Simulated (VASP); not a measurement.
A convergence study with VASP on Zr (hcp): one setting is varied, all else stays as given below, so the limit is that of these other settings. The cell's lengths are 1 % over those of the tabulated start and one atom is moved, so it is off equilibrium.

```
CELL_PARAMETERS angstrom
      1.63115    -2.82524     0.00000
      1.63115     2.82524     0.00000
      0.00000     0.00000     5.20150
ATOMIC_POSITIONS crystal
  Zr 0.33333 0.66667 0.25000
  Zr 0.68524 0.35191 0.75000
```

Calculation: PBE GGA, VASP's PBE PAW potentials (set 64) (plane waves; VASP 6.6.1). The tightest run used: 1000 eV cut-off, 14×14×8 Γ-centred mesh, first-order Methfessel-Paxton smearing of 0.10 eV, potentials Zr_sv.

```tsv
setting	E (eV/atom)	pressure (GPa)	largest force (eV/Å)	plane waves
ENCUT = 150	-7.3928	-149.70	0.037	214
ENCUT = 200	-8.4574	-16.87	0.063	318
ENCUT = 250	-8.5032	-2.15	0.059	446
ENCUT = 300	-8.5068	-2.79	0.060	580
ENCUT = 350	-8.5099	-2.86	0.059	733
```

Problem. These are the cheaper rows. Estimate the results at ENCUT = 1000, and how far the last row shown lies from them.

Solution. 
| quantity | tightest run | last row shown is off by |
|---|---|---|
| E (eV/atom) | -8.5152 | 0.0053 |
| pressure (GPa) | -2.09 | -0.77 |
| largest force (eV/Å) | 0.060 | -0.001 |

Left out are rungs that failed or repeat a setting and relaxations that didn't move; long series are thinned to 24 rows.

The compound is Zr in the hcp structure. The cell was not relaxed at this level, it is distorted from the ideal structure.
